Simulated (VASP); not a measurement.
# GdAg (Pm-3m) in VASP: single point with PBEsol

Aim: the single point of GdAg with PBEsol.

Program: VASP 6.6.1. These are calculated values, not measurements. Logs are shortened: lines on timing, memory, paths and dates and some standing lists are left out, and cuts for length are marked.

## Step 1: The structure

It takes space group Pm-3m (No. 221, cubic). The conventional cell has a = 3.614 Å, b = 3.614 Å, c = 3.614 Å, α = 90.00°, β = 90.00°, γ = 90.00°. Gd (site symmetry m-3m) has 8 Ag at 3.13 Å as nearest neighbours. Around Ag (site symmetry m-3m) lie 8 Gd at 3.13 Å.

The cell comes from a database or a generator and needn't be the stable form of this composition.

## Step 2: Single point, PBEsol, collinear spin, typed start

File INCAR:

```
SYSTEM = GdAg
PREC = Accurate
ENCUT = 520
EDIFF = 1E-7
ISMEAR = 0
SIGMA = 0.05
LREAL = .FALSE.
LASPH = .TRUE.
NELM = 150
ALGO = Normal
ISIF = 2
LWAVE = .FALSE.
LCHARG = .FALSE.
ISPIN = 2
MAGMOM = 7.66 0
LORBIT = 11
LMAXMIX = 6
GGA = PS
NBANDS = 26
```

File KPOINTS:

```
regular mesh
0
G
  10 10 10
  0 0 0
```

File POSCAR:

```
GdAg
1.0
    3.6135723285      0.0000000000      0.0000000000
    0.0000000000      3.6135723285      0.0000000000
    0.0000000000      0.0000000000      3.6135723285
Gd Ag
1 1
Direct
    0.0000000000      0.0000000000      0.0000000000
    0.5000000000      0.5000000000      0.5000000000
```

Potentials or basis: VASP PAW PBE potentials, release 64 (Gd, Ag).

Launch:

```bash
$ cat potpaw_PBE.64/Gd/POTCAR potpaw_PBE.64/Ag/POTCAR > POTCAR
$ mpirun -np 1 vasp_std > vasp.out
```

OUTCAR:

```text
SYSTEM = GdAg
   PREC = Accurate
   ENCUT = 520
   EDIFF = 1E-7
   ISMEAR = 0
   LREAL = .FALSE.
   LASPH = .TRUE.
   NELM = 150
   ISIF = 2
   ISPIN = 2
   LORBIT = 11
   GGA = PS

 ion  position               nearest neighbor table
   1  0.000  0.000  0.000-   2 3.13   2 3.13   2 3.13   2 3.13   2 3.13   2 3.13   2 3.13   2 3.13

   2  0.500  0.500  0.500-   1 3.13   1 3.13   1 3.13   1 3.13   1 3.13   1 3.13   1 3.13   1 3.13

  LATTYP: Found a simple cubic cell.
 ALAT       =     3.6135723285

  Lattice vectors:

 A1 = (   3.6135723285,   0.0000000000,   0.0000000000)
 A2 = (   0.0000000000,   3.6135723285,   0.0000000000)
 A3 = (   0.0000000000,   0.0000000000,   3.6135723285)

Analysis of symmetry for initial positions (statically):
=====================================================================
 Subroutine PRICEL returns:
 Original cell was already a primitive cell.

 Routine SETGRP: Setting up the symmetry group for a
 simple cubic supercell.

 Subroutine GETGRP returns: Found 48 space group operations
 (whereof 48 operations were pure point group operations)
 out of a pool of 48 trial point group operations.

The static configuration has the point symmetry O_h .

Analysis of symmetry for dynamics (positions and initial velocities):
=====================================================================
 Subroutine PRICEL returns:
 Original cell was already a primitive cell.

 Routine SETGRP: Setting up the symmetry group for a
 simple cubic supercell.

 Subroutine GETGRP returns: Found 48 space group operations
 (whereof 48 operations were pure point group operations)
 out of a pool of 48 trial point group operations.

The dynamic configuration has the point symmetry O_h .

Analysis of structural, dynamic, and magnetic symmetry:
=====================================================================
 Subroutine PRICEL returns:
 Original cell was already a primitive cell.

 Routine SETGRP: Setting up the symmetry group for a
 simple cubic supercell.

 Subroutine GETGRP returns: Found 48 space group operations
 (whereof 48 operations were pure point group operations)
 out of a pool of 48 trial point group operations.

The overall configuration has the point symmetry O_h .

 Subroutine INISYM returns: Found 48 space group operations
 (whereof 48 operations are pure point group operations),
 and found     1 'primitive' translations

----------------------------------------------------------------------------------------

                                     Primitive cell

  volume of cell :      47.1857

  direct lattice vectors                    reciprocal lattice vectors
     3.613572329  0.000000000  0.000000000     0.276734464  0.000000000  0.000000000
     0.000000000  3.613572329  0.000000000     0.000000000  0.276734464  0.000000000
     0.000000000  0.000000000  3.613572329     0.000000000  0.000000000  0.276734464

  length of vectors
     3.613572329  3.613572329  3.613572329     0.276734464  0.276734464  0.276734464

  position of ions in fractional coordinates (direct lattice)
     0.000000000  0.000000000  0.000000000
     0.500000000  0.500000000  0.500000000

  ion indices of the primitive-cell ions
   primitive index   ion index
                 1           1
                 2           2

----------------------------------------------------------------------------------------

 KPOINTS: regular mesh

Automatic generation of k-mesh.
 Grid dimensions read from file:
 generate k-points for:   10   10   10

 Generating k-lattice:

  Cartesian coordinates                     Fractional coordinates (reciprocal lattice)
     0.027673446  0.000000000  0.000000000     0.100000000  0.000000000  0.000000000
     0.000000000  0.027673446  0.000000000     0.000000000  0.100000000  0.000000000
     0.000000000  0.000000000  0.027673446     0.000000000  0.000000000  0.100000000

  Length of vectors
     0.027673446  0.027673446  0.027673446

  Shift w.r.t. Gamma in fractional coordinates (k-lattice)
     0.000000000  0.000000000  0.000000000

 Subroutine IBZKPT returns following result:
 ===========================================

 Found     56 irreducible k-points:

 Following reciprocal coordinates:
            Coordinates               Weight
  0.000000  0.000000  0.000000      1.000000
  0.100000  0.000000  0.000000      6.000000
  0.200000  0.000000  0.000000      6.000000
  0.300000  0.000000  0.000000      6.000000
  0.400000  0.000000  0.000000      6.000000
  0.500000  0.000000  0.000000      3.000000
[... 16 lines left out ...]
  0.200000  0.100000  0.100000     24.000000
  0.300000  0.100000  0.100000     24.000000
 [... further k-points ...]
   k-points           NKPTS =     56   k-points in BZ     NKDIM =     56   number of bands    NBANDS=     26
   number of dos      NEDOS =    301   number of ions     NIONS =      2
   total plane-waves  NPLWV =  21952
   dimension x,y,z NGX =    28 NGY =   28 NGZ =   28
   dimension x,y,z NGXF=    56 NGYF=   56 NGZF=   56
   ions per type =               1   1
   NGX,Y,Z   is equivalent  to a cutoff of  12.88, 12.88, 12.88 a.u.
   NGXF,Y,Z  is equivalent  to a cutoff of  25.76, 25.76, 25.76 a.u.
 SYSTEM =  GdAg
   PREC   = accura    normal or accurate (medium, high low for compatibility)
   ISTART =      0    job   : 0-new  1-cont  2-samecut
   ICHARG =      2    charge: 1-file 2-atom 10-const
   ISPIN  =      2    spin polarized calculation?
   LNONCOLLINEAR =      F non collinear calculations
   LSORBIT =      F    spin-orbit coupling
   LASPH  =      T    aspherical Exc in radial PAW
   ENCUT  =  520.0 eV  38.22 Ry    6.18 a.u.   6.72  6.72  6.72*2*pi/ulx,y,z
   NELM   =    150;   NELMIN=  2; NELMDL= -5     # of ELM steps
   EDIFF  = 0.1E-06   stopping-criterion for ELM
   LREAL  =      F    real-space projection
   EDIFFG = 0.1E-05   stopping-criterion for IOM
   NSW    =      0    number of steps for IOM
   IBRION =     -1    ionic relax: 0-MD 1-quasi-New 2-CG
   NFREE  =      0    steps in history (QN), initial steepest desc. (CG)
   ISIF   =      2    stress and relaxation
   ISYM   =      2    0-nonsym 1-usesym 2-fastsym
   POTIM  = 0.5000    time-step for ionic-motion
   TEBEG  =    0.0;   TEEND  =   0.0 temperature during run
   PSTRESS=    0.0 pullay stress
   NELECT =      29.0000    total number of electrons
   NUPDOWN=      -1.0000    fix difference up-down
   EMIN   =  10.00;   EMAX   =-10.00  energy-range for DOS
   EFERMI =   0.00;   METHOD = LEGACY
   ISMEAR =     0;   SIGMA  =   0.05  broadening in eV -4-tet -1-fermi 0-gaus
   EFERMI_NEDOS =   21; number of points for ismear=-14 and -15
   IALGO  =     38    algorithm
   IMIX   =      4    mixing-type and parameters
     AMIX     =   0.40;   BMIX     =  1.00
     AMIX_MAG =   1.60;   BMIX_MAG =  1.00
  volume/ion in A,a.u.               =      23.59       159.21
  Fermi-wavevector in a.u.,A,eV,Ry     =   1.391887  2.630286 26.359251  1.937350
  Thomas-Fermi vector in A             =   2.515683
   LORBIT       =     11    0 simple, 1 ext, 2 COOP (PROOUT), +10 PAW based schemes
   GGA     = PS    functional components
   LHFCALC =     F    Hartree Fock is set to
   AEXX    =    0.0000 exact exchange contribution
   IVDW    =     0    specifies the selected vdW correction
   LEPSILON=     F    determine dielectric tensor
   LRPA    =     F    only Hartree local field effects (RPA)
 spin polarized calculation
 Gauss-broadening in eV      SIGMA  =   0.05
  energy-cutoff  :      520.00
  volume of cell :       47.19
 maximum number of plane-waves:      1328
 NGX is ok and might be reduce to    28
   NGX = 13   NGY = 13   NGZ = 13

 number of electron      29.0000011 magnetization       7.1544419

 Free energy of the ion-electron system (eV)
  ---------------------------------------------------
  ext. energy  EPLUGINS =         0.00000000
  ---------------------------------------------------
  free energy    TOTEN  =       -15.94015097 eV

  energy without entropy =      -15.93702819  energy(sigma->0) =      -15.93858958

 E-fermi :   5.3249     XC(G=0): -11.2304

 val. band max:        5.3111421081   @ k =   0.3000   0.1000   0.1000
 cond. band min:       5.3332959470   @ k =   0.3000   0.2000   0.2000
 fundamental gap:      0.0221538389
 Fermi energy:         5.3248966224

 spin component 1

 k-point     1 :       0.0000    0.0000    0.0000
  band No.  band energies     occupation
      1     -39.9545      1.00000
      2     -17.1949      1.00000
      3     -17.1949      1.00000
      4     -17.1949      1.00000
      5      -1.1370      1.00000
      6      -0.2475      1.00000
[... 18 lines left out ...]
     25      11.4291      0.00000
     26      16.4672      0.00000
[... 644 lines left out ...]
      4     -17.2082      1.00000
      5      -0.0791      1.00000
      6       0.0583      1.00000
[... 18 lines left out ...]
     25      14.7110      0.00000
     26      16.3887      0.00000

 [... further k-points ...]

 spin component 2

 k-point     1 :       0.0000    0.0000    0.0000
  band No.  band energies     occupation
      1     -36.8429      1.00000
      2     -14.9369      1.00000
      3     -14.9369      1.00000
      4     -14.9369      1.00000
      5      -0.8181      1.00000
      6      -0.1843      1.00000
[... 18 lines left out ...]
     25      11.9164      0.00000
     26      17.1332      0.00000
[... 644 lines left out ...]
      4     -14.9535      1.00000
      5       0.0588      1.00000
      6       0.2330      1.00000
[... 18 lines left out ...]
     25      15.3987      0.00000
     26      16.7714      0.00000

 [... further k-points ...]
[... 5 lines left out ...]
  --------------------------------------------------------------------------------------
  -------------------------------------------------------------------------------------
  Total       -0.0255770     -0.0255770     -0.0255770      0.0000000      0.0000000     -0.0000000
  in kB       -0.8684588     -0.8684588     -0.8684588      0.0000000      0.0000000     -0.0000000
  external PRESSURE =      -0.8684588 kB  Pullay stress =       0.0000000 kB

 VOLUME and BASIS-vectors are now :
 -----------------------------------------------------------------------------
  energy-cutoff  :      520.00
  volume of cell :       47.19
      direct lattice vectors                 reciprocal lattice vectors
     3.613572329  0.000000000  0.000000000     0.276734464  0.000000000  0.000000000
     0.000000000  3.613572329  0.000000000     0.000000000  0.276734464  0.000000000
     0.000000000  0.000000000  3.613572329     0.000000000  0.000000000  0.276734464

 POSITION                                       TOTAL-FORCE (eV/Angst)
 -----------------------------------------------------------------------------------
      0.00000      0.00000      0.00000         0.000000      0.000000      0.000000
      1.80679      1.80679      1.80679         0.000000      0.000000      0.000000
 -----------------------------------------------------------------------------------
    total drift:                                0.000000      0.000000      0.000000

  FREE ENERGIE OF THE ION-ELECTRON SYSTEM (eV)
  ---------------------------------------------------
  free  energy   TOTEN  =       -15.9401509725 eV

  energy  without entropy=      -15.9370281870  energy(sigma->0) =      -15.93858958

 total charge

# of ion       s       p       d       f       tot
--------------------------------------------------
    1        2.059   5.579   0.501   7.031  15.170
    2        0.574   0.315   9.042   0.000   9.930
--------------------------------------------------
tot          2.632   5.894   9.543   7.031  25.100

 magnetization (x)

# of ion       s       p       d       f       tot
--------------------------------------------------
    1        0.005  -0.065   0.104   6.769   6.812
    2       -0.012   0.016   0.006   0.000   0.010
--------------------------------------------------
tot         -0.007  -0.049   0.109   6.769   6.822
```

It took 5.6 min on 1 thread of AMD EPYC 7R13 (Zen 3), shared host; peak memory 0.25 GiB.

What came out:

* Free energy: -15.9402 eV
* Pressure: -0.1 GPa
* Band gap on the k mesh: none (metal or under the smearing width)
* Net moment: 7.15 μB per cell
* Site moments: Gd +6.81; Ag +0.01 μB
* Valence electrons inside the program's atomic spheres: Gd 15.17; Ag 9.93

Levels at points of the mesh, in eV from the Fermi level:
Spin up:
```csv
k point,band 16,band 17,band 18,band 19,band 20,band 21
"(0.00, 0.00, 0.00)",-4.69,-4.66,0.26,0.26,4.40,4.40
"(0.50, 0.00, 0.00)",-4.27,-3.26,-2.23,-0.19,1.37,1.37
"(0.50, 0.50, 0.00)",-4.30,-2.48,0.69,0.74,0.74,3.27
"(0.50, 0.50, 0.50)",-4.28,-1.74,-1.74,-1.74,2.22,5.71
```
Spin down:
```tsv
k point	band 8	band 9	band 10	band 11	band 12	band 13	band 14	band 15
(0.00, 0.00, 0.00)	-4.73	-4.73	-4.73	0.46	0.46	0.46	0.47	0.47
(0.50, 0.00, 0.00)	-4.82	-4.67	-2.79	-2.07	0.47	0.48	0.54	0.54
(0.50, 0.50, 0.00)	-5.07	-4.29	-2.24	0.19	0.19	0.47	0.47	0.49
(0.50, 0.50, 0.50)	-4.27	-4.27	-1.31	-1.31	-1.31	-0.02	0.48	0.48
```

Caveat: the PAW data sets were made with another functional, which shifts forces and pressure a little; spin-orbit coupling is left out, which moves the levels of the heavy elements; without U or exact exchange the f levels are misplaced, which can shift volumes. The state reached can hang on the start; a lower one may exist.
